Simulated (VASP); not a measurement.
# Nb2SnSe (Amm2) in VASP: notebook

Runs on Nb2SnSe. Level: PBE. Tasks: relaxation of cell and atoms.

All numbers are computed with VASP 6.6.1; they aren't measurements. Logs are shortened: lines on timing, memory, paths and dates and some standing lists are left out, and cuts for length are marked.

### Step 1. The crystal as given

Symmetry: Amm2, No. 38, orthorhombic system. The conventional cell has a = 4.030 Å, b = 4.176 Å, c = 10.711 Å, α = 90.00°, β = 90.00°, γ = 90.00°. Nb (site symmetry mm2) has 2 Nb at 2.67 Å and 4 Sn at 2.97 Å and 1 Se at 2.98 Å as nearest neighbours. Nb (site symmetry mm2) has 2 Nb at 2.67 Å and 1 Sn at 2.95 Å and 4 Se at 2.97 Å as nearest neighbours. Sn (site symmetry mm2) is surrounded by 7 Nb at 2.95 to 3.19 Å. Se (site symmetry mm2) has 7 Nb at 2.97 to 3.16 Å as nearest neighbours.

The cell was built by a generator and needn't be a form met in nature.

### Step 2. Relaxation of cell and atoms, PBE

File INCAR:

```
PREC     = Normal         # precision mode
ENCUT    = 520            # plane-wave cutoff, eV
EDIFF    = 1E-4           # SCF threshold, eV
ISMEAR   = 0              # smearing method
SIGMA    = 0.15           # smearing width, eV
LREAL    = F              # projectors in reciprocal space
LASPH    = T              # aspherical terms in the spheres
NELM     = 60             # most SCF steps
ALGO     = Fast           # electronic algorithm
ISIF     = 3              # what is computed and relaxed
LWAVE    = F              # write WAVECAR
LCHARG   = F              # write CHGCAR
GGA      = PE             # functional
IBRION   = 2              # ionic algorithm
NSW      = 24             # ionic steps
EDIFFG   = -0.08          # ionic threshold
```

File KPOINTS:

```
Automatic mesh
0
Gamma
  4 4 4
```

File POSCAR:

```
Nb2SnSe
1.0
    4.0297901500      0.0000000000      0.0000000000
    0.0000000000      2.0879704100      5.3552666000
    0.0000000000     -2.0879704100      5.3552666000
Nb Sn Se
2 1 1
Direct
    0.5000000000      0.5809866800      0.5809866800
    0.0000000000      0.4173038000      0.4173038000
    0.0000000000      0.1420558800      0.1420558800
    0.5000000000      0.8596526400      0.8596526400
```

Potentials or basis: VASP PAW PBE potentials, release 64 (Nb_sv, Sn_d, Se).

Started as:

```sh
$ cat potpaw_PBE.64/Nb_sv/POTCAR potpaw_PBE.64/Sn_d/POTCAR potpaw_PBE.64/Se/POTCAR > POTCAR
$ mpirun -np 1 vasp_std > vasp.out
```

OUTCAR:

```text
PREC = Normal
   ENCUT = 520
   EDIFF = 1E-4
   ISMEAR = 0
   LREAL = F
   LASPH = T
   NELM = 60
   ISIF = 3
   GGA = PE
   IBRION = 2
   NSW = 24
   EDIFFG = -0.08

 ion  position               nearest neighbor table
   1  0.500  0.581  0.581-   2 2.67   2 2.67   3 2.97   3 2.97   3 2.97   3 2.97
   2  0.000  0.417  0.417-   1 2.67   1 2.67   3 2.95   3 3.19   3 3.19
   3  0.000  0.142  0.142-   2 2.95   1 2.97   1 2.97   1 2.97   1 2.97   2 3.19   2 3.19
   4  0.500  0.860  0.860-

  LATTYP: Found a base centered orthorhombic cell.
 ALAT       =     4.1759408200
 B/A-ratio  =     2.5648192016
 C/A-ratio  =     0.9650017382

  Lattice vectors:

 A1 = (   0.0000000000,   2.0879704100,  -5.3552666000)
 A2 = (   0.0000000000,   2.0879704100,   5.3552666000)
 A3 = (   4.0297901500,   0.0000000000,   0.0000000000)

Analysis of symmetry for initial positions (statically):
=====================================================================
 Subroutine PRICEL returns:
 Original cell was already a primitive cell.

 Routine SETGRP: Setting up the symmetry group for a
 base centered orthorhombic supercell.

 Subroutine GETGRP returns: Found  4 space group operations
 (whereof  4 operations were pure point group operations)
 out of a pool of  8 trial point group operations.

The static configuration has the point symmetry C_2v.

Analysis of symmetry for dynamics (positions and initial velocities):
=====================================================================
 Subroutine PRICEL returns:
 Original cell was already a primitive cell.

 Routine SETGRP: Setting up the symmetry group for a
 base centered orthorhombic supercell.

 Subroutine GETGRP returns: Found  4 space group operations
 (whereof  4 operations were pure point group operations)
 out of a pool of  8 trial point group operations.

The dynamic configuration has the point symmetry C_2v.

 Subroutine INISYM returns: Found  4 space group operations
 (whereof  4 operations are pure point group operations),
 and found     1 'primitive' translations

----------------------------------------------------------------------------------------

                                     Primitive cell

[... 90 lines left out ...]
   EDIFF  = 0.1E-03   stopping-criterion for ELM
   LREAL  =      F    real-space projection
   EDIFFG = -.8E-01   stopping-criterion for IOM
   NSW    =     24    number of steps for IOM
   IBRION =      2    ionic relax: 0-MD 1-quasi-New 2-CG
   NFREE  =      1    steps in history (QN), initial steepest desc. (CG)
   ISIF   =      3    stress and relaxation
   ISYM   =      2    0-nonsym 1-usesym 2-fastsym
   POTIM  = 0.5000    time-step for ionic-motion
   TEBEG  =    0.0;   TEEND  =   0.0 temperature during run
   PSTRESS=    0.0 pullay stress
   NELECT =      46.0000    total number of electrons
   NUPDOWN=      -1.0000    fix difference up-down
   EMIN   =  10.00;   EMAX   =-10.00  energy-range for DOS
   EFERMI =   0.00;   METHOD = LEGACY
   ISMEAR =     0;   SIGMA  =   0.15  broadening in eV -4-tet -1-fermi 0-gaus
   EFERMI_NEDOS =   21; number of points for ismear=-14 and -15
   IALGO  =     68    algorithm
   IMIX   =      4    mixing-type and parameters
     AMIX     =   0.40;   BMIX     =  1.00
     AMIX_MAG =   1.60;   BMIX_MAG =  1.00
  volume/ion in A,a.u.               =      22.53       152.04
  Fermi-wavevector in a.u.,A,eV,Ry     =   1.308343  2.472409 23.289914  1.711760
  Thomas-Fermi vector in A             =   2.439016
   LORBIT       =      0    0 simple, 1 ext, 2 COOP (PROOUT), +10 PAW based schemes
   GGA     = PE    functional components
   LHFCALC =     F    Hartree Fock is set to
   AEXX    =    0.0000 exact exchange contribution
   IVDW    =     0    specifies the selected vdW correction
   LEPSILON=     F    determine dielectric tensor
   LRPA    =     F    only Hartree local field effects (RPA)
 conjugate gradient relaxation of ions
 non-spin polarized calculation
 RMM-DIIS sequential band-by-band and
 Gauss-broadening in eV      SIGMA  =   0.15
  energy-cutoff  :      520.00
  volume of cell :       90.12
 maximum number of plane-waves:      2446
   NGX = 15   NGY = 21   NGZ = 21

--------------------------------------- Ionic step        1  -------------------------------------------

 number of electron      46.0000000 magnetization

 Free energy of the ion-electron system (eV)
  ---------------------------------------------------
  ext. energy  EPLUGINS =         0.00000000
  ---------------------------------------------------
  free energy    TOTEN  =       -27.23979329 eV

  energy without entropy =      -27.20720617  energy(sigma->0) =      -27.22349973

------------------------ aborting loop because EDIFF is reached ----------------------------------------

  FORCE on cell =-STRESS in cart. coord.  units (eV):
  Direction    XX          YY          ZZ          XY          YZ          ZX
  --------------------------------------------------------------------------------------
  -------------------------------------------------------------------------------------
  Total       -1.6565829     -6.7443834     -1.6301124      0.0000000      0.0000000      0.0000000
  in kB      -29.4513963   -119.9043592    -28.9807937      0.0000000      0.0000000      0.0000000
  external PRESSURE =     -59.4455164 kB  Pullay stress =       0.0000000 kB
[... 95 lines left out ...]
  FREE ENERGIE OF THE ION-ELECTRON SYSTEM (eV)
  ---------------------------------------------------
  free  energy   TOTEN  =       -27.5796008861 eV

  energy  without entropy=      -27.5606185103  energy(sigma->0) =      -27.57010970

[... ionic steps 4 to 14 ...]

--------------------------------------- Ionic step       15  -------------------------------------------

 number of electron      46.0000043 magnetization

------------------------ aborting loop because EDIFF is reached ----------------------------------------
[... 71 lines left out ...]
--------------------------------------- Ionic step       17  -------------------------------------------

 number of electron      46.0000023 magnetization

 Free energy of the ion-electron system (eV)
  ---------------------------------------------------
  ext. energy  EPLUGINS =         0.00000000
  ---------------------------------------------------
  free energy    TOTEN  =       -28.27084323 eV

  energy without entropy =      -28.25457468  energy(sigma->0) =      -28.26270895

 E-fermi :   9.5734     XC(G=0): -11.4412

 val. band max:        9.4607409186   @ k =   0.2500  -0.2500   0.2500
 cond. band min:       9.6629192766   @ k =   0.0000   0.5000   0.2500
 fundamental gap:      0.2021783581
 Fermi energy:         9.5734243535

 k-point     1 :       0.0000    0.0000    0.0000
  band No.  band energies     occupation
      1     -45.4849      2.00000
      2     -45.3339      2.00000
      3     -21.8079      2.00000
      4     -21.7122      2.00000
      5     -21.5527      2.00000
      6     -21.4284      2.00000
[... 650 lines left out ...]
  FREE ENERGIE OF THE ION-ELECTRON SYSTEM (eV)
  ---------------------------------------------------
  free  energy   TOTEN  =       -28.2708432255 eV

  energy  without entropy=      -28.2545746758  energy(sigma->0) =      -28.26270895

 reached required accuracy - stopping structural energy minimisation
```

OSZICAR:

```text
N       E                     dE             d eps       ncg     rms          rms(c)
DAV:   1     0.584775836259E+03    0.58478E+03   -0.23635E+04  1134   0.209E+03
DAV:   2     0.524060669848E+02   -0.53237E+03   -0.52406E+03  1142   0.671E+02
DAV:   3    -0.220466015726E+02   -0.74453E+02   -0.72204E+02  1844   0.213E+02
[... 320 lines left out ...]
DAV:   1    -0.282723261434E+02   -0.21589E-02   -0.15650E-01  1483   0.354E+00    0.277E-01
RMM:   2    -0.282711741822E+02    0.11520E-02   -0.93154E-03  1489   0.919E-01    0.139E-01
RMM:   3    -0.282709124070E+02    0.26178E-03   -0.26115E-03  1519   0.450E-01    0.780E-02
RMM:   4    -0.282708020154E+02    0.11039E-03   -0.11442E-03  1327   0.247E-01    0.322E-02
RMM:   5    -0.282708432255E+02   -0.41210E-04   -0.56436E-04   966   0.157E-01
  17 F= -.28270843E+02 E0= -.28262709E+02  d E =-.115243E-01
```

CONTCAR:

```text
Nb2SnSe
   1.00000000000000
     4.5708133825130997    0.0000000000000000    0.0000000000000000
     0.0000000000000000    1.7127317264006738    5.1661186869361160
     0.0000000000000000   -1.7127317264006738    5.1661186869361160
  Nb              Sn              Se
     2     1     1
Direct
     0.5000000000000000    0.5752569626799798    0.5752569626799798
     0.0000000000000000    0.4146456539434189    0.4146456539434189
     0.0000000000000000    0.1360241476194201    0.1360241476194201
     0.5000000000000000    0.8740722357571838    0.8740722357571838

  0.00000000E+00  0.00000000E+00  0.00000000E+00
  0.00000000E+00  0.00000000E+00  0.00000000E+00
  0.00000000E+00  0.00000000E+00  0.00000000E+00
  0.00000000E+00  0.00000000E+00  0.00000000E+00
```

Wall time 12 min (1 thread of Intel Xeon Platinum 8175M at 2.50GHz (Skylake/Cascade Lake), shared host); peak memory 0.21 GiB.

What came out:

```
Free energy                            : -28.2708 eV
Relaxed volume                         : 20.22 Å³/atom
Relaxed cell                           : a = 4.571 Å, b = 5.443 Å, c = 5.443 Å, α = 36.68°, β = 90.00°, γ = 90.00°
Space group after relaxing (to 0.05 Å) : Amm2 (No. 38)
Energy gained by relaxing              : 257.8 meV/atom
Ionic steps                            : 17
Pressure after relaxing                : 0.2 GPa
Largest force after relaxing           : 0.077 eV/Å
Band gap on the k mesh                 : none (metal or under the smearing width)
```

Forces on the atoms (eV/Å):
```
Nb   0.000  0.000 -0.063
Nb   0.000  0.000  0.077
Sn   0.000  0.000 -0.026
Se   0.000  0.000  0.012
```

Stress tensor (GPa, compression positive):
```
0.37 0.00 0.00
0.00 0.03 0.00
0.00 0.00 0.29
```

The path:
| step | energy change (eV) | largest force (eV/Å) | pressure (GPa) | volume (Å³) |
| --- | --- | --- | --- | --- |
| 1 | 0.0000 | 0.8217 | -5.94 | 90.12 |
| 2 | -0.3237 | 0.9106 | 5.38 | 79.54 |
| 3 | -0.3398 | 0.9493 | 4.10 | 80.58 |
| 4 | -0.5512 | 0.5251 | 2.12 | 79.96 |
| 5 | -0.5673 | 0.6388 | 2.00 | 79.82 |
| 6 | -0.7177 | 0.8971 | -2.87 | 82.31 |
| 7 | -0.7457 | 1.0023 | -3.82 | 82.88 |
| 8 | -0.8674 | 1.0085 | -1.32 | 81.02 |
| 9 | -0.8827 | 0.9795 | -0.57 | 80.57 |
| 10 | -0.8769 | 0.9744 | 1.18 | 79.66 |
| 11 | -0.8868 | 0.9825 | 0.05 | 80.30 |
| 12 | -0.9421 | 0.7021 | 0.69 | 79.90 |
| 13 | -0.9793 | 0.5193 | 2.14 | 79.39 |
| 14 | -1.0187 | 0.2541 | -0.98 | 81.38 |
| 15 | -1.0195 | 0.2609 | -1.13 | 81.48 |
| 16 | -1.0304 | 0.0982 | 0.00 | 80.98 |
| 17 | -1.0310 | 0.0773 | 0.23 | 80.89 |

Final structure:
```
CELL_PARAMETERS angstrom
4.57081 0.00000 0.00000
0.00000 1.71273 5.16612
0.00000 -1.71273 5.16612
ATOMIC_POSITIONS crystal
Nb 0.50000 0.57526 0.57526
Nb 0.00000 0.41465 0.41465
Sn 0.00000 0.13602 0.13602
Se 0.50000 0.87407 0.87407
```

Caveat: the k mesh is coarse (spacing up to 0.40 Å⁻¹), so the values aren't converged; the relaxation stopped at a loose force limit of 0.08 eV/Å, so its end isn't a converged minimum.

[end of part 1 of 2]
